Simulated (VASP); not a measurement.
# ZnBi2O6 (Fm-3m) in VASP: single point with PBE

Aim: the single point of ZnBi2O6 with PBE.

All numbers are computed with VASP 6.6.1; they aren't measurements. Logs are shortened: lines on timing, memory, paths and dates and some standing lists are left out, and cuts for length are marked.

### Step 1. The cell of the first run

Symmetry: Fm-3m, No. 225, cubic system. Conventional cell: a = 7.590 Å, b = 7.590 Å, c = 7.590 Å, α = 90.00°, β = 90.00°, γ = 90.00°. Zn (site symmetry m-3m) has 6 O at 1.89 Å within 2.5 Å. Bi (site symmetry -43m) has 12 O at 2.68 Å and 4 Zn at 3.29 Å within 3.5 Å. Within 2.5 Å of O (site symmetry 4mm) lie 1 Zn at 1.89 Å.

### Step 2. Single point, PBE

POSCAR reads:

```
ZnBi2O6
1.0
    0.0000000000      3.7948167217      3.7948167217
    3.7948167217      0.0000000000      3.7948167217
    3.7948167217      3.7948167217      0.0000000000
Zn Bi O
1 2 6
Direct
    0.0000000000      0.0000000000      0.0000000000
    0.2500000000      0.2500000000      0.2500000000
    0.7500000000      0.7500000000      0.7500000000
    0.7514903132      0.2485096868      0.2485096868
    0.2485096868      0.7514903132      0.7514903132
    0.2485096868      0.7514903132      0.2485096868
    0.7514903132      0.2485096868      0.7514903132
    0.2485096868      0.2485096868      0.7514903132
    0.7514903132      0.7514903132      0.2485096868
```

INCAR.step1 reads:

```
SYSTEM = ZnBi2O6
ALGO = Normal
EDIFF = 1E-7
ENCUT = 520
GGA = PE
ISIF = 2
ISMEAR = 0
LASPH = .True.
LCHARG = .True.
LREAL = .False.
LWAVE = .False.
NBANDS = 49
NELM = 100
PREC = Accurate
SIGMA = 0.1
```

KPOINTS.step1 reads:

```
k-points
0
Gamma
  8 8 8
  0 0 0
```

INCAR.step2 reads:

```
SYSTEM = ZnBi2O6
ALGO = Normal
EDIFF = 1E-7
ENCUT = 520
GGA = PE
ICHARG = 11
ISIF = 2
ISMEAR = -5
LASPH = .True.
LCHARG = .False.
LORBIT = 11
LREAL = .False.
LWAVE = .False.
NEDOS = 2001
NELM = 100
PREC = Accurate
SIGMA = 0.1
```

KPOINTS.step2 reads:

```
k-points
0
Gamma
  12 12 12
  0 0 0
```

Potentials or basis: VASP PAW PBE potentials, release 64 (Zn, Bi_d, O).

Launch:

```console
$ cat potpaw_PBE.64/Zn/POTCAR potpaw_PBE.64/Bi_d/POTCAR potpaw_PBE.64/O/POTCAR > POTCAR
$ cp INCAR.step1 INCAR
$ cp KPOINTS.step1 KPOINTS
$ mpirun -np 1 vasp_std > vasp.out
$ cp INCAR.step2 INCAR
$ cp KPOINTS.step2 KPOINTS
$ mpirun -np 1 vasp_std > vasp.out
```

OUTCAR:

```text
SYSTEM = ZnBi2O6
   EDIFF = 1E-7
   ENCUT = 520
   GGA = PE
   ICHARG = 11
   ISIF = 2
   ISMEAR = -5
   LASPH = .True.
   LORBIT = 11
   LREAL = .False.
   NELM = 100
   PREC = Accurate

 ion  position               nearest neighbor table
   1  0.000  0.000  0.000-   4 1.89   5 1.89   6 1.89   7 1.89   8 1.89   9 1.89   3 3.29   3 3.29
                             2 3.29   3 3.29   3 3.29   2 3.29   2 3.29   2 3.29
   2  0.250  0.250  0.250-   4 2.68   7 2.68   9 2.68   5 2.68   6 2.68   9 2.68   5 2.68   7 2.68
                             8 2.68   4 2.68   6 2.68   8 2.68   1 3.29   1 3.29   1 3.29   1 3.29
   3  0.750  0.750  0.750-   5 2.68   7 2.68   9 2.68   4 2.68   6 2.68   9 2.68   4 2.68   7 2.68
                             8 2.68   5 2.68   6 2.68   8 2.68   1 3.29   1 3.29   1 3.29   1 3.29
   4  0.751  0.249  0.249-   1 1.89   3 2.68   3 2.68   2 2.68   2 2.68
   5  0.249  0.751  0.751-   1 1.89   3 2.68   3 2.68   2 2.68   2 2.68
   6  0.249  0.751  0.249-   1 1.89   3 2.68   3 2.68   2 2.68   2 2.68
   7  0.751  0.249  0.751-   1 1.89   3 2.68   3 2.68   2 2.68   2 2.68
   8  0.249  0.249  0.751-   1 1.89   3 2.68   3 2.68   2 2.68   2 2.68
   9  0.751  0.751  0.249-   1 1.89   3 2.68   3 2.68   2 2.68   2 2.68

  LATTYP: Found a face centered cubic cell.
 ALAT       =     7.5896334434

  Lattice vectors:

 A1 = (   0.0000000000,   3.7948167217,   3.7948167217)
 A2 = (   3.7948167217,   0.0000000000,   3.7948167217)
 A3 = (   3.7948167217,   3.7948167217,   0.0000000000)

Analysis of symmetry for initial positions (statically):
=====================================================================
 Subroutine PRICEL returns:
 Original cell was already a primitive cell.

 Routine SETGRP: Setting up the symmetry group for a
 face centered cubic supercell.

 Subroutine GETGRP returns: Found 48 space group operations
 (whereof 48 operations were pure point group operations)
 out of a pool of 48 trial point group operations.

The static configuration has the point symmetry O_h .

Analysis of symmetry for dynamics (positions and initial velocities):
=====================================================================
 Subroutine PRICEL returns:
 Original cell was already a primitive cell.

 Routine SETGRP: Setting up the symmetry group for a
 face centered cubic supercell.

 Subroutine GETGRP returns: Found 48 space group operations
 (whereof 48 operations were pure point group operations)
 out of a pool of 48 trial point group operations.

The dynamic configuration has the point symmetry O_h .

 Subroutine INISYM returns: Found 48 space group operations
 (whereof 48 operations are pure point group operations),
 and found     1 'primitive' translations

----------------------------------------------------------------------------------------

                                     Primitive cell

  volume of cell :     109.2955

  direct lattice vectors                    reciprocal lattice vectors
     0.000000000  3.794816722  3.794816722    -0.131758669  0.131758669  0.131758669
     3.794816722  0.000000000  3.794816722     0.131758669 -0.131758669  0.131758669
     3.794816722  3.794816722  0.000000000     0.131758669  0.131758669 -0.131758669

  length of vectors
     5.366681275  5.366681275  5.366681275     0.228212709  0.228212709  0.228212709

  position of ions in fractional coordinates (direct lattice)
     0.000000000  0.000000000  0.000000000
     0.250000000  0.250000000  0.250000000
     0.750000000  0.750000000  0.750000000
     0.751490313  0.248509687  0.248509687
     0.248509687  0.751490313  0.751490313
     0.248509687  0.751490313  0.248509687
     0.751490313  0.248509687  0.751490313
     0.248509687  0.248509687  0.751490313
     0.751490313  0.751490313  0.248509687

  ion indices of the primitive-cell ions
   primitive index   ion index
                 1           1
                 2           2
                 3           3
                 4           4
                 5           5
                 6           6
                 7           7
                 8           8
                 9           9

----------------------------------------------------------------------------------------

 KPOINTS: k-points

Automatic generation of k-mesh.
 Grid dimensions read from file:
 generate k-points for:   12   12   12

 Generating k-lattice:

  Cartesian coordinates                     Fractional coordinates (reciprocal lattice)
    -0.010979889  0.010979889  0.010979889     0.083333333  0.000000000  0.000000000
     0.010979889 -0.010979889  0.010979889     0.000000000  0.083333333  0.000000000
     0.010979889  0.010979889 -0.010979889     0.000000000  0.000000000  0.083333333

  Length of vectors
     0.019017726  0.019017726  0.019017726

  Shift w.r.t. Gamma in fractional coordinates (k-lattice)
     0.000000000  0.000000000  0.000000000

 TETIRR: Found    247 inequivalent tetrahedra from    10368

 Subroutine IBZKPT returns following result:
 ===========================================

 Found     72 irreducible k-points:

 Following reciprocal coordinates:
            Coordinates               Weight
  0.000000  0.000000  0.000000      1.000000
  0.083333  0.000000  0.000000      8.000000
  0.166667  0.000000  0.000000      8.000000
  0.250000  0.000000  0.000000      8.000000
  0.333333  0.000000  0.000000      8.000000
  0.416667  0.000000  0.000000      8.000000
[... 16 lines left out ...]
  0.500000  0.166667  0.000000     24.000000
 -0.416667  0.166667  0.000000     24.000000
 [... further k-points ...]
   k-points           NKPTS =     72   k-points in BZ     NKDIM =     72   number of bands    NBANDS=     46
   number of dos      NEDOS =   2001   number of ions     NIONS =      9
   total plane-waves  NPLWV =  64000
   dimension x,y,z NGX =    40 NGY =   40 NGZ =   40
   dimension x,y,z NGXF=    80 NGYF=   80 NGZF=   80
   ions per type =               1   2   6
   NGX,Y,Z   is equivalent  to a cutoff of  12.39, 12.39, 12.39 a.u.
   NGXF,Y,Z  is equivalent  to a cutoff of  24.78, 24.78, 24.78 a.u.
 SYSTEM =  ZnBi2O6
   PREC   = accura    normal or accurate (medium, high low for compatibility)
   ISTART =      0    job   : 0-new  1-cont  2-samecut
   ICHARG =     11    charge: 1-file 2-atom 10-const
   ISPIN  =      1    spin polarized calculation?
   LNONCOLLINEAR =      F non collinear calculations
   LSORBIT =      F    spin-orbit coupling
   LASPH  =      T    aspherical Exc in radial PAW
   ENCUT  =  520.0 eV  38.22 Ry    6.18 a.u.   9.98  9.98  9.98*2*pi/ulx,y,z
   NELM   =    100;   NELMIN=  2; NELMDL=  0     # of ELM steps
   EDIFF  = 0.1E-06   stopping-criterion for ELM
   LREAL  =      F    real-space projection
   EDIFFG = 0.1E-05   stopping-criterion for IOM
   NSW    =      0    number of steps for IOM
   IBRION =     -1    ionic relax: 0-MD 1-quasi-New 2-CG
   NFREE  =      0    steps in history (QN), initial steepest desc. (CG)
   ISIF   =      2    stress and relaxation
   ISYM   =      2    0-nonsym 1-usesym 2-fastsym
   POTIM  = 0.5000    time-step for ionic-motion
   TEBEG  =    0.0;   TEEND  =   0.0 temperature during run
   PSTRESS=    0.0 pullay stress
   NELECT =      78.0000    total number of electrons
   NUPDOWN=      -1.0000    fix difference up-down
   EMIN   =  10.00;   EMAX   =-10.00  energy-range for DOS
   EFERMI =   0.00;   METHOD = LEGACY
   ISMEAR =    -5;   SIGMA  =   0.10  broadening in eV -4-tet -1-fermi 0-gaus
   EFERMI_NEDOS =   21; number of points for ismear=-14 and -15
   IALGO  =     38    algorithm
   IMIX   =      4    mixing-type and parameters
     AMIX     =   0.40;   BMIX     =  1.00
     AMIX_MAG =   1.60;   BMIX_MAG =  1.00
  volume/ion in A,a.u.               =      12.14        81.95
  Fermi-wavevector in a.u.,A,eV,Ry     =   1.462982  2.764635 29.120760  2.140315
  Thomas-Fermi vector in A             =   2.579131
   LORBIT       =     11    0 simple, 1 ext, 2 COOP (PROOUT), +10 PAW based schemes
   GGA     = PE    functional components
   LHFCALC =     F    Hartree Fock is set to
   AEXX    =    0.0000 exact exchange contribution
   IVDW    =     0    specifies the selected vdW correction
   LEPSILON=     F    determine dielectric tensor
   LRPA    =     F    only Hartree local field effects (RPA)
 non-spin polarized calculation
 Fermi weights with tetrahedron method with Bloechl corrections
  energy-cutoff  :      520.00
  volume of cell :      109.30
 maximum number of plane-waves:      2959

 number of electron      78.0000031 magnetization

 Free energy of the ion-electron system (eV)
  ---------------------------------------------------
  ext. energy  EPLUGINS =         0.00000000
  ---------------------------------------------------
  free energy    TOTEN  =       -41.46760254 eV

  energy without entropy =      -41.46760254  energy(sigma->0) =      -41.46760254

 E-fermi :   5.0581     XC(G=0): -11.5417

 val. band max:        5.0764485633   @ k =  -0.0833   0.0833   0.0000
 cond. band min:       5.0569539128   @ k =  -0.3333   0.4167   0.1667
 fundamental gap:     -0.0194946505
 Fermi energy:         5.0580565749

 k-point     1 :       0.0000    0.0000    0.0000
  band No.  band energies     occupation
      1     -17.1449      2.00000
      2     -17.1449      2.00000
      3     -17.1320      2.00000
      4     -17.1320      2.00000
      5     -17.1320      2.00000
      6     -17.0439      2.00000
[... 38 lines left out ...]
     45      11.9108      0.00000
     46      11.9108      0.00000
[... 1086 lines left out ...]
      6     -17.0757      2.00000
[... 38 lines left out ...]
     45      10.3756      0.00000
     46      10.5336      0.00000

 [... further k-points ...]
[... 5 lines left out ...]
  --------------------------------------------------------------------------------------
  -------------------------------------------------------------------------------------
  Total       -0.8420007     -0.8420007     -0.8420007     -0.0000000      0.0000000     -0.0000000
  in kB      -12.3429968    -12.3429968    -12.3429968     -0.0000000      0.0000000     -0.0000000
  external PRESSURE =     -12.3429968 kB  Pullay stress =       0.0000000 kB

 VOLUME and BASIS-vectors are now :
 -----------------------------------------------------------------------------
  energy-cutoff  :      520.00
  volume of cell :      109.30
      direct lattice vectors                 reciprocal lattice vectors
     0.000000000  3.794816722  3.794816722    -0.131758669  0.131758669  0.131758669
     3.794816722  0.000000000  3.794816722     0.131758669 -0.131758669  0.131758669
     3.794816722  3.794816722  0.000000000     0.131758669  0.131758669 -0.131758669

 POSITION                                       TOTAL-FORCE (eV/Angst)
 -----------------------------------------------------------------------------------
      0.00000      0.00000      0.00000         0.000000      0.000000     -0.000000
      1.89741      1.89741      1.89741         0.000000      0.000000     -0.000000
      5.69223      5.69223      5.69223        -0.000000     -0.000000     -0.000000
      1.88610      3.79482      3.79482         0.150171      0.000000     -0.000000
      5.70354      3.79482      3.79482        -0.150171      0.000000     -0.000000
      3.79482      1.88610      3.79482         0.000000      0.150171     -0.000000
      3.79482      5.70354      3.79482         0.000000     -0.150171     -0.000000
      3.79482      3.79482      1.88610         0.000000      0.000000      0.150171
      3.79482      3.79482      5.70354         0.000000      0.000000     -0.150171
 -----------------------------------------------------------------------------------
    total drift:                               -0.000000     -0.000000     -0.000000

  FREE ENERGIE OF THE ION-ELECTRON SYSTEM (eV)
  ---------------------------------------------------
  free  energy   TOTEN  =       -41.4676025439 eV

  energy  without entropy=      -41.4676025439  energy(sigma->0) =      -41.46760254

 total charge

# of ion       s       p       d       tot
------------------------------------------
    1        0.588   0.852   9.722  11.162
    2        1.686   0.666   9.984  12.336
    3        1.686   0.666   9.984  12.336
    4        1.598   3.276   0.000   4.874
    5        1.598   3.276   0.000   4.874
    6        1.598   3.276   0.000   4.874
    7        1.598   3.276   0.000   4.874
    8        1.598   3.276   0.000   4.874
    9        1.598   3.276   0.000   4.874
--------------------------------------------------
tot         13.549  21.840  29.691  65.081
```

Wall time 7 min (1 thread of Intel Xeon Platinum 8259CL at 2.50GHz (Skylake/Cascade Lake), shared host); peak memory 0.44 GiB.

What came out:

- Valence electrons inside the program's atomic spheres: Zn 11.16; Bi 12.34; O 4.87

Levels at points of the mesh, in eV from the Fermi level:
```csv
k point,band 36,band 37,band 38,band 39,band 40,band 41,band 42,band 43
"(0.00, 0.00, 0.00)",-0.53,0.10,0.10,0.10,0.83,0.83,6.37,6.37
"(0.50, 0.00, 0.00)",-0.62,-0.45,-0.35,-0.35,0.54,0.54,3.05,3.15
"(0.50, 0.50, 0.00)",-0.92,-0.45,-0.45,-0.05,0.14,0.81,2.10,3.85
```

Caveat: spin-orbit coupling is left out, which moves the levels of the heavy elements.
